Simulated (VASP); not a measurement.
# VRu (Pm-3m) in VASP: single point with PBEsol

Aim: the single point of VRu with PBEsol.

All numbers are computed with VASP 6.6.1; they aren't measurements. Logs are shortened: lines on timing, memory, paths and dates and some standing lists are left out, and cuts for length are marked.

## (1) The cell of the first run

It takes space group Pm-3m (No. 221, cubic). Conventional cell: a = 2.970 Å, b = 2.970 Å, c = 2.970 Å, α = 90.00°, β = 90.00°, γ = 90.00°. V (site symmetry m-3m) has 8 Ru at 2.57 Å and 6 V at 2.97 Å within 3.4 Å. Within 3.4 Å of Ru (site symmetry m-3m) lie 8 V at 2.57 Å and 6 Ru at 2.97 Å.

## (2) Single point, PBEsol, collinear spin, ferromagnetic start

The input, INCAR:

```
SYSTEM = VRu
PREC = Accurate
ENCUT = 520
EDIFF = 1E-6
ISMEAR = 1
SIGMA = 0.1
LREAL = .FALSE.
LASPH = .TRUE.
NELM = 150
ALGO = Normal
ISIF = 2
LWAVE = .FALSE.
LCHARG = .FALSE.
ISPIN = 2
MAGMOM = 1.5 0
LORBIT = 11
LMAXMIX = 4
GGA = PS
NBANDS = 24
```

The input, KPOINTS:

```
regular mesh
0
G
  15 15 15
  0 0 0
```

The input, POSCAR:

```
VRu
1.0
    2.9704142225      0.0000000000      0.0000000000
    0.0000000000      2.9704142225      0.0000000000
    0.0000000000      0.0000000000      2.9704142225
V Ru
1 1
Direct
    0.0000000000      0.0000000000      0.0000000000
    0.5000000000      0.5000000000      0.5000000000
```

Potentials or basis: VASP PAW PBE potentials, release 64 (V_sv, Ru_pv).

The run is started by

```
cat potpaw_PBE.64/V_sv/POTCAR potpaw_PBE.64/Ru_pv/POTCAR > POTCAR
mpirun -np 1 vasp_std > vasp.out
```

OUTCAR:

```text
SYSTEM = VRu
   PREC = Accurate
   ENCUT = 520
   EDIFF = 1E-6
   ISMEAR = 1
   LREAL = .FALSE.
   LASPH = .TRUE.
   NELM = 150
   ISIF = 2
   ISPIN = 2
   LORBIT = 11
   GGA = PS

 ion  position               nearest neighbor table
   1  0.000  0.000  0.000-   2 2.57   2 2.57   2 2.57   2 2.57   2 2.57   2 2.57   2 2.57   2 2.57

   2  0.500  0.500  0.500-   1 2.57   1 2.57   1 2.57   1 2.57   1 2.57   1 2.57   1 2.57   1 2.57

  LATTYP: Found a simple cubic cell.
 ALAT       =     2.9704142225

  Lattice vectors:

 A1 = (   2.9704142225,   0.0000000000,   0.0000000000)
 A2 = (   0.0000000000,   2.9704142225,   0.0000000000)
 A3 = (   0.0000000000,   0.0000000000,   2.9704142225)

Analysis of symmetry for initial positions (statically):
=====================================================================
 Subroutine PRICEL returns:
 Original cell was already a primitive cell.

 Routine SETGRP: Setting up the symmetry group for a
 simple cubic supercell.

 Subroutine GETGRP returns: Found 48 space group operations
 (whereof 48 operations were pure point group operations)
 out of a pool of 48 trial point group operations.

The static configuration has the point symmetry O_h .

Analysis of symmetry for dynamics (positions and initial velocities):
=====================================================================
 Subroutine PRICEL returns:
 Original cell was already a primitive cell.

 Routine SETGRP: Setting up the symmetry group for a
 simple cubic supercell.

 Subroutine GETGRP returns: Found 48 space group operations
 (whereof 48 operations were pure point group operations)
 out of a pool of 48 trial point group operations.

The dynamic configuration has the point symmetry O_h .

Analysis of structural, dynamic, and magnetic symmetry:
=====================================================================
 Subroutine PRICEL returns:
 Original cell was already a primitive cell.

 Routine SETGRP: Setting up the symmetry group for a
 simple cubic supercell.

 Subroutine GETGRP returns: Found 48 space group operations
 (whereof 48 operations were pure point group operations)
 out of a pool of 48 trial point group operations.

The overall configuration has the point symmetry O_h .

 Subroutine INISYM returns: Found 48 space group operations
 (whereof 48 operations are pure point group operations),
[... 114 lines left out ...]
   IMIX   =      4    mixing-type and parameters
     AMIX     =   0.40;   BMIX     =  1.00
     AMIX_MAG =   1.60;   BMIX_MAG =  1.00
  volume/ion in A,a.u.               =      13.10        88.43
  Fermi-wavevector in a.u.,A,eV,Ry     =   1.653404  3.124481 37.194871  2.733746
  Thomas-Fermi vector in A             =   2.741848
   LORBIT       =     11    0 simple, 1 ext, 2 COOP (PROOUT), +10 PAW based schemes
   GGA     = PS    functional components
   LHFCALC =     F    Hartree Fock is set to
   AEXX    =    0.0000 exact exchange contribution
   IVDW    =     0    specifies the selected vdW correction
   LEPSILON=     F    determine dielectric tensor
   LRPA    =     F    only Hartree local field effects (RPA)
 spin polarized calculation
 Methfessel and Paxton  Order N= 1 SIGMA  =   0.10
  energy-cutoff  :      520.00
  volume of cell :       26.21
 maximum number of plane-waves:       739
 NGX is ok and might be reduce to    24
   NGX = 11   NGY = 11   NGZ = 11

 number of electron      26.9999998 magnetization       0.0001551

 Free energy of the ion-electron system (eV)
  ---------------------------------------------------
  ext. energy  EPLUGINS =         0.00000000
  ---------------------------------------------------
  free energy    TOTEN  =       -20.23523427 eV

  energy without entropy =      -20.23673336  energy(sigma->0) =      -20.23573397

 E-fermi :  12.3369     XC(G=0): -13.8720

 val. band max:       12.3335195958   @ k =   0.3333   0.2000   0.0000
 cond. band min:      12.3554845991   @ k =   0.2667   0.2667   0.0667
 fundamental gap:      0.0219650033
 Fermi energy:        12.3368599700

 spin component 1

 k-point     1 :       0.0000    0.0000    0.0000
  band No.  band energies     occupation
      1     -52.2819      1.00000
      2     -30.8897      1.00000
      3     -30.8897      1.00000
      4     -30.8897      1.00000
      5     -26.1158      1.00000
      6     -26.1158      1.00000
[... 637 lines left out ...]
     23      27.5303      0.00000
     24      29.0892      0.00000

 [... further k-points ...]

 spin component 2

 k-point     1 :       0.0000    0.0000    0.0000
  band No.  band energies     occupation
      1     -52.2818      1.00000
      2     -30.8897      1.00000
      3     -30.8897      1.00000
      4     -30.8897      1.00000
      5     -26.1157      1.00000
      6     -26.1157      1.00000
[... 637 lines left out ...]
     23      27.5303      0.00000
     24      29.0893      0.00000

 [... further k-points ...]

------------------------ aborting loop because EDIFF is reached ----------------------------------------

  FORCE on cell =-STRESS in cart. coord.  units (eV):
  Direction    XX          YY          ZZ          XY          YZ          ZX
  --------------------------------------------------------------------------------------
  -------------------------------------------------------------------------------------
  Total        0.0239345      0.0239345      0.0239345      0.0000000      0.0000000      0.0000000
  in kB        1.4631319      1.4631319      1.4631319      0.0000000      0.0000000      0.0000000
  external PRESSURE =       1.4631319 kB  Pullay stress =       0.0000000 kB

 VOLUME and BASIS-vectors are now :
 -----------------------------------------------------------------------------
  energy-cutoff  :      520.00
  volume of cell :       26.21
      direct lattice vectors                 reciprocal lattice vectors
     2.970414223  0.000000000  0.000000000     0.336653384  0.000000000  0.000000000
     0.000000000  2.970414223  0.000000000     0.000000000  0.336653384  0.000000000
     0.000000000  0.000000000  2.970414223     0.000000000  0.000000000  0.336653384

 POSITION                                       TOTAL-FORCE (eV/Angst)
 -----------------------------------------------------------------------------------
      0.00000      0.00000      0.00000         0.000000      0.000000      0.000000
      1.48521      1.48521      1.48521         0.000000      0.000000      0.000000
 -----------------------------------------------------------------------------------
    total drift:                                0.000000      0.000000     -0.000000

  FREE ENERGIE OF THE ION-ELECTRON SYSTEM (eV)
  ---------------------------------------------------
  free  energy   TOTEN  =       -20.2352342679 eV

  energy  without entropy=      -20.2367333594  energy(sigma->0) =      -20.23573397

 total charge

# of ion       s       p       d       tot
------------------------------------------
    1        2.340   6.277   3.029  11.646
    2        0.420   6.316   6.022  12.758
--------------------------------------------------
tot          2.761  12.592   9.050  24.404

 magnetization (x)

# of ion       s       p       d       tot
------------------------------------------
    1        0.000   0.000   0.000   0.000
    2       -0.000   0.000  -0.000  -0.000
--------------------------------------------------
tot         -0.000   0.000   0.000   0.000
```

Run time: 65 s. Hardware: 1 thread of Intel Xeon 6975P-C (Granite Rapids), shared host; peak memory 0.23 GiB.

Results:

* Free energy: -20.2352 eV
* Pressure: 0.1 GPa
* Net moment: 0.00 μB per cell
* Valence electrons inside the program's atomic spheres: V 11.65; Ru 12.76

Caveat: the PAW data sets were made with another functional, which shifts forces and pressure a little.
